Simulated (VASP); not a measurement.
VASP runs on Ir3W (space group P6_3/mmc) share one base input (PBEsol GGA, plane waves, VASP's PBE PAW potentials (set 64)) and change the settings named in each case.

### KPOINTS
```
K-points
0
Gamma
  6 6 5
```

### POSCAR
```
Ir3W
9.1920
  0.5000000000   0.0000000000   0.0000000000
 -0.2500000000   0.4330127285   0.0000000000
  0.0000000000   0.0000000000   0.4775892080
W Ir
2 6
Cart
 -0.0000002500   0.2886752966   0.1193973020
  0.2500002500   0.1443374318   0.3581919060
  0.2500000000   0.2883864772   0.1193973020
 -0.1247500000   0.3606996028   0.3581919060
  0.1252500000   0.0723131257   0.1193973020
  0.0000000000   0.1446262513   0.3581919060
  0.3747500000   0.0723131257   0.1193973020
  0.1247500000   0.3606996028   0.3581919060
```

### INCAR
```
SYSTEM=Ir3W
PREC=Accurate; ENCUT=300; LREAL=.FALSE.
LASPH=.TRUE.
EDIFF=1E-6; NELM=100; ALGO=Normal
LMAXMIX=6
ISMEAR=0; SIGMA=0.2
GGA=PS
ISIF=2
LWAVE=.FALSE.; LCHARG=.FALSE.
```

POTCAR, in this order: W_sv Ir (PBE.64 set). Program: vasp_std.

Problem. The input is changed, and against the base run the energy per atom (σ→0) drops by 0.004 eV/atom; the pressure goes up by 0.51 GPa; the largest force drops by 0.261 eV/Å. Name the change that produced these shifts.
A. KPOINTS 4×4×4 Γ-centred mesh
B. GGA removed, POTCAR W_sv Ir (LDA.64 set)
C. GGA_COMPAT = .FALSE., LNONCOLLINEAR = .TRUE., LSORBIT = .TRUE., MAGMOM = 0.0 0.0 0.0 0.0 0.0 0.0 0.0 0.0 0.0 0.0 0.0 0.0 0.0 0.0 0.0 0.0 0.0 0.0 0.0 0.0 0.0 0.0 0.0 0.0, program vasp_ncl

Solution. A, KPOINTS 4×4×4 Γ-centred mesh

At this cut-off the stress carries a Pulay error, which pulls relaxed volumes low.

The structure comes from a measured Ir3W entry of the Crystallography Open Database, whose conditions weren't checked. The cell was not relaxed at this level and is strongly compressed: at 10.04 Å³/atom the base run gives a pressure of 349 GPa, so these shifts belong to that compressed cell, not to Ir3W at ambient pressure.
